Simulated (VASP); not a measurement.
# IrSeS in VASP: further runs

The runs below take IrSeS through single point, with PBE+D3(BJ).

Everything below comes from runs of VASP 6.6.1. Logs are shortened: lines on timing, memory, paths and dates and some standing lists are left out, and cuts for length are marked.

**1. The slab as given**

The cell holds a slab with vacuum, 3 atoms: a = 3.330 Å, b = 3.330 Å, c = 32.000 Å, α = 90.00°, β = 90.00°, γ = 120.00°.

The cell was built by a generator and needn't be a form met in nature.

**2. Single point, PBE+D3(BJ)**

Contents of INCAR:

```
PREC = Accurate
ENCUT = 520
EDIFF = 1E-7
ISMEAR = 0
SIGMA = 0.1
LREAL = F
LASPH = T
NELM = 100
ALGO = Fast
ISIF = 2
LWAVE = F
LCHARG = T
LDIPOL = T
IDIPOL = 3
DIPOL = 0.5 0.5 0.500
GGA = PE
IVDW = 12
LELF = T
LVHAR = T
LVACPOTAV = T
NBANDS = 18
```

Contents of KPOINTS:

```
regular mesh
0
Gamma
  15 15 1
```

Contents of POSCAR:

```
IrSeS
1.0
    3.3302911578      0.0000000000      0.0000000000
   -1.6651455789      2.8841167446      0.0000000000
    0.0000000000      0.0000000000     32.0000000000
Ir S Se
1 1 1
Direct
    0.0000000000      0.0000000000      0.5062970628
    0.3333333333      0.6666666667      0.5451282350
    0.3333333333      0.6666666667      0.4485747023
```

Potentials or basis: VASP PAW PBE potentials, release 64 (Ir, S, Se).

Launch:

```sh
> cat potpaw_PBE.64/Ir/POTCAR potpaw_PBE.64/S/POTCAR potpaw_PBE.64/Se/POTCAR > POTCAR
> mpirun -np 1 vasp_std > vasp.out
```

OUTCAR:

```text
PREC = Accurate
   ENCUT = 520
   EDIFF = 1E-7
   ISMEAR = 0
   LREAL = F
   LASPH = T
   NELM = 100
   ISIF = 2
   GGA = PE
   IVDW = 12
 IVDW          = 12

 ion  position               nearest neighbor table
   1  0.000  0.000  0.506-   2 2.29   2 2.29   2 2.29   3 2.67   3 2.67   3 2.67
   2  0.333  0.667  0.545-   1 2.29   1 2.29   1 2.29
   3  0.333  0.667  0.449-   1 2.67   1 2.67   1 2.67

  LATTYP: Found a hexagonal cell.
 ALAT       =     3.3302911578
 C/A-ratio  =     9.6087694690

  Lattice vectors:

 A1 = (   3.3302911578,   0.0000000000,   0.0000000000)
 A2 = (  -1.6651455789,   2.8841167446,   0.0000000000)
 A3 = (   0.0000000000,   0.0000000000,  32.0000000000)

Analysis of symmetry for initial positions (statically):
=====================================================================
 Subroutine PRICEL returns:
 Original cell was already a primitive cell.

 Routine SETGRP: Setting up the symmetry group for a
 hexagonal supercell.

 Subroutine GETGRP returns: Found  6 space group operations
 (whereof  6 operations were pure point group operations)
 out of a pool of 24 trial point group operations.

The static configuration has the point symmetry C_3v.

Analysis of symmetry for dynamics (positions and initial velocities):
=====================================================================
 Subroutine PRICEL returns:
 Original cell was already a primitive cell.

 Routine SETGRP: Setting up the symmetry group for a
 hexagonal supercell.

 Subroutine GETGRP returns: Found  6 space group operations
 (whereof  6 operations were pure point group operations)
 out of a pool of 24 trial point group operations.

The dynamic configuration has the point symmetry C_3v.

 Subroutine INISYM returns: Found  6 space group operations
 (whereof  6 operations are pure point group operations),
 and found     1 'primitive' translations

----------------------------------------------------------------------------------------

                                     Primitive cell

  volume of cell :     307.3584

  direct lattice vectors                    reciprocal lattice vectors
     3.330291158  0.000000000  0.000000000     0.300274046  0.173363301  0.000000000
    -1.665145579  2.884116745  0.000000000     0.000000000  0.346726602  0.000000000
     0.000000000  0.000000000 32.000000000     0.000000000  0.000000000  0.031250000

  length of vectors
     3.330291158  3.330291158 32.000000000     0.346726602  0.346726602  0.031250000

  position of ions in fractional coordinates (direct lattice)
     0.000000000  0.000000000  0.506297063
     0.333333333  0.666666667  0.545128235
     0.333333333  0.666666667  0.448574702

  ion indices of the primitive-cell ions
   primitive index   ion index
                 1           1
                 2           2
                 3           3

----------------------------------------------------------------------------------------

 KPOINTS: regular mesh

Automatic generation of k-mesh.
 Grid dimensions read from file:
 generate k-points for:   15   15    1

 Generating k-lattice:

  Cartesian coordinates                     Fractional coordinates (reciprocal lattice)
     0.020018270  0.011557553  0.000000000     0.066666667 -0.000000000  0.000000000
     0.000000000  0.023115107  0.000000000     0.000000000  0.066666667  0.000000000
     0.000000000  0.000000000  0.031250000     0.000000000  0.000000000  1.000000000

  Length of vectors
     0.023115107  0.023115107  0.031250000

  Shift w.r.t. Gamma in fractional coordinates (k-lattice)
     0.000000000  0.000000000  0.000000000

 Subroutine IBZKPT returns following result:
 ===========================================

 Found     27 irreducible k-points:

 Following reciprocal coordinates:
            Coordinates               Weight
  0.000000  0.000000  0.000000      1.000000
  0.066667  0.000000  0.000000      6.000000
  0.133333  0.000000  0.000000      6.000000
  0.200000  0.000000  0.000000      6.000000
  0.266667  0.000000  0.000000      6.000000
  0.333333 -0.000000  0.000000      6.000000
[... 16 lines left out ...]
  0.333333  0.200000  0.000000     12.000000
  0.400000  0.200000  0.000000      6.000000
 [... further k-points ...]
   k-points           NKPTS =     27   k-points in BZ     NKDIM =     27   number of bands    NBANDS=     18
   number of dos      NEDOS =    301   number of ions     NIONS =      3
   total plane-waves  NPLWV = 188160
   dimension x,y,z NGX =    28 NGY =   28 NGZ =  240
   dimension x,y,z NGXF=    56 NGYF=   56 NGZF=  480
   ions per type =               1   1   1
   NGX,Y,Z   is equivalent  to a cutoff of  13.98, 13.98, 12.47 a.u.
   NGXF,Y,Z  is equivalent  to a cutoff of  27.95, 27.95, 24.94 a.u.
 SYSTEM =  unknown system
   PREC   = accura    normal or accurate (medium, high low for compatibility)
   ISTART =      0    job   : 0-new  1-cont  2-samecut
   ICHARG =      2    charge: 1-file 2-atom 10-const
   ISPIN  =      1    spin polarized calculation?
   LNONCOLLINEAR =      F non collinear calculations
   LSORBIT =      F    spin-orbit coupling
   LASPH  =      T    aspherical Exc in radial PAW
   ENCUT  =  520.0 eV  38.22 Ry    6.18 a.u.   6.19  6.19 59.50*2*pi/ulx,y,z
   NELM   =    100;   NELMIN=  2; NELMDL= -5     # of ELM steps
   EDIFF  = 0.1E-06   stopping-criterion for ELM
   LREAL  =      F    real-space projection
   EDIFFG = 0.1E-05   stopping-criterion for IOM
   NSW    =      0    number of steps for IOM
   IBRION =     -1    ionic relax: 0-MD 1-quasi-New 2-CG
   NFREE  =      0    steps in history (QN), initial steepest desc. (CG)
   ISIF   =      2    stress and relaxation
   ISYM   =      2    0-nonsym 1-usesym 2-fastsym
   POTIM  = 0.5000    time-step for ionic-motion
   TEBEG  =    0.0;   TEEND  =   0.0 temperature during run
   PSTRESS=    0.0 pullay stress
   NELECT =      21.0000    total number of electrons
   NUPDOWN=      -1.0000    fix difference up-down
   EMIN   =  10.00;   EMAX   =-10.00  energy-range for DOS
   EFERMI =   0.00;   METHOD = LEGACY
   ISMEAR =     0;   SIGMA  =   0.10  broadening in eV -4-tet -1-fermi 0-gaus
   EFERMI_NEDOS =   21; number of points for ismear=-14 and -15
   IALGO  =     68    algorithm
   IMIX   =      4    mixing-type and parameters
     AMIX     =   0.40;   BMIX     =  1.00
     AMIX_MAG =   1.60;   BMIX_MAG =  1.00
  volume/ion in A,a.u.               =     102.45       691.39
  Fermi-wavevector in a.u.,A,eV,Ry     =   0.669267  1.264732  6.094304  0.447919
  Thomas-Fermi vector in A             =   1.744431
   LORBIT       =      0    0 simple, 1 ext, 2 COOP (PROOUT), +10 PAW based schemes
   GGA     = PE    functional components
   LHFCALC =     F    Hartree Fock is set to
   AEXX    =    0.0000 exact exchange contribution
   IVDW    =    12    specifies the selected vdW correction
   LEPSILON=     F    determine dielectric tensor
   LRPA    =     F    only Hartree local field effects (RPA)
 non-spin polarized calculation
 RMM-DIIS sequential band-by-band and
 Gauss-broadening in eV      SIGMA  =   0.10
  energy-cutoff  :      520.00
  volume of cell :      307.36
 maximum number of plane-waves:      8316
 NGX is ok and might be reduce to    28
   NGX = 13   NGY = 13   NGZ =119

 dipolmoment           0.000000      0.000000      0.047607 electrons x Angstroem

 number of electron      21.0000000 magnetization

 dipolmoment           0.000000      0.000000     -0.016090 electrons x Angstroem

 Free energy of the ion-electron system (eV)
  ---------------------------------------------------
  ext. energy  EPLUGINS =         0.00000000
  ---------------------------------------------------
  free energy    TOTEN  =       -16.34647259 eV

  energy without entropy =      -16.33639656  energy(sigma->0) =      -16.34143457

 E-fermi :  -2.8284     XC(G=0):  -2.3851

 val. band max:       -2.8789608586   @ k =   0.1333   0.0667   0.0000
 cond. band min:      -2.8175191272   @ k =   0.2667   0.0667   0.0000
 fundamental gap:      0.0614417315
 Fermi energy:        -2.8283911710

 k-point     1 :       0.0000    0.0000    0.0000
  band No.  band energies     occupation
      1     -18.3837      2.00000
      2     -16.7284      2.00000
      3      -9.7947      2.00000
      4      -8.2915      2.00000
      5      -8.2915      2.00000
      6      -6.1505      2.00000
[... 10 lines left out ...]
     17       2.1108      0.00000
     18       2.4272      0.00000

 k-point     2 :       0.0667    0.0000    0.0000
  band No.  band energies     occupation
      1     -18.3290      2.00000
      2     -16.6944      2.00000
      3      -9.7296      2.00000
      4      -8.3925      2.00000
      5      -8.2632      2.00000
      6      -6.3646      2.00000
[... 10 lines left out ...]
     17       2.2045      0.00000
     18       2.5059      0.00000

 k-point     3 :       0.1333    0.0000    0.0000
  band No.  band energies     occupation
      1     -18.1708      2.00000
      2     -16.5946      2.00000
      3      -9.5498      2.00000
      4      -8.6434      2.00000
      5      -8.1938      2.00000
      6      -6.6313      2.00000
[... 10 lines left out ...]
     17       2.5251      0.00000
     18       2.7479      0.00000

 k-point     4 :       0.2000    0.0000    0.0000
  band No.  band energies     occupation
      1     -17.9282      2.00000
      2     -16.4363      2.00000
      3      -9.3658      2.00000
      4      -8.8735      2.00000
      5      -8.1263      2.00000
      6      -6.9236      2.00000
[... 375 lines left out ...]
      4      -8.8615      2.00000
      5      -8.2574      2.00000
      6      -7.2766      2.00000
[... 10 lines left out ...]
     17       4.4076      0.00000
     18       4.9907      0.00000

 k-point    23 :       0.3333    0.2000    0.0000
  band No.  band energies     occupation
      1     -16.8963      2.00000
      2     -15.5827      2.00000
      3      -9.8173      2.00000
      4      -9.0625      2.00000
      5      -8.1379      2.00000
      6      -7.4168      2.00000
[... 10 lines left out ...]
     17       4.9376      0.00000
     18       5.8010      0.00000

 k-point    24 :       0.4000    0.2000    0.0000
  band No.  band energies     occupation
      1     -16.8419      2.00000
      2     -15.5214      2.00000
      3      -9.8406      2.00000
      4      -9.1385      2.00000
      5      -8.1167      2.00000
      6      -7.4673      2.00000
[... 10 lines left out ...]
     17       5.2541      0.00000
     18       6.1142      0.00000

 [... further k-points ...]

------------------------ aborting loop because EDIFF is reached ----------------------------------------

 vacuum level on the upper side and lower side of the slab       (xc-potential included)        -0.210        -0.011

 Edisp (eV)   -0.91922

 E8    (eV) :    -0.4084

  FORCE on cell =-STRESS in cart. coord.  units (eV):
  Direction    XX          YY          ZZ          XY          YZ          ZX
  --------------------------------------------------------------------------------------
  -------------------------------------------------------------------------------------
  Total       0.10177     0.10177     0.06414     0.00000    -0.00000     0.00000
  in kB       0.53052     0.53052     0.33436     0.00000    -0.00000     0.00000
  external pressure =        0.47 kB  Pullay stress =        0.00 kB

 VOLUME and BASIS-vectors are now :
 -----------------------------------------------------------------------------
  energy-cutoff  :      520.00
  volume of cell :      307.36
      direct lattice vectors                 reciprocal lattice vectors
     3.330291158  0.000000000  0.000000000     0.300274046  0.173363301  0.000000000
    -1.665145579  2.884116745  0.000000000     0.000000000  0.346726602  0.000000000
     0.000000000  0.000000000 32.000000000     0.000000000  0.000000000  0.031250000

 POSITION                                       TOTAL-FORCE (eV/Angst)
 -----------------------------------------------------------------------------------
      0.00000      0.00000     16.20151         0.000000     -0.000000     -0.032525
     -0.00000      1.92274     17.44410         0.000000     -0.000000      0.045503
     -0.00000      1.92274     14.35439        -0.000000      0.000000     -0.012978
 -----------------------------------------------------------------------------------
    total drift:                                0.000000     -0.000000     -0.000045

  FREE ENERGIE OF THE ION-ELECTRON SYSTEM (eV)
  ---------------------------------------------------
  free  energy   TOTEN  =       -17.2656934828 eV

  energy  without entropy=      -17.2556174554  energy(sigma->0) =      -17.26065547

 vacuum level on the upper side and lower side of the slab         1.912         2.214
```

Run time: 4.2 min. Hardware: 1 thread of Intel Xeon Platinum 8488C (Sapphire Rapids), shared host; peak memory 0.54 GiB.

Results:

| Item | Value |
| --- | --- |
| Free energy | -17.2657 eV |
| Largest force | 0.046 eV/Å |
| Band gap on the k mesh | none (metal or under the smearing width) |
| Dispersion energy per atom | -0.306 eV |
| Work function of the upper face | 4.74 eV |
| Work function of the lower face | 5.04 eV |

Forces on the atoms (eV/Å):
```
Ir   0.000  0.000 -0.033
S    0.000  0.000  0.046
Se   0.000  0.000 -0.013
```

(Continued in part 2 of 2.)
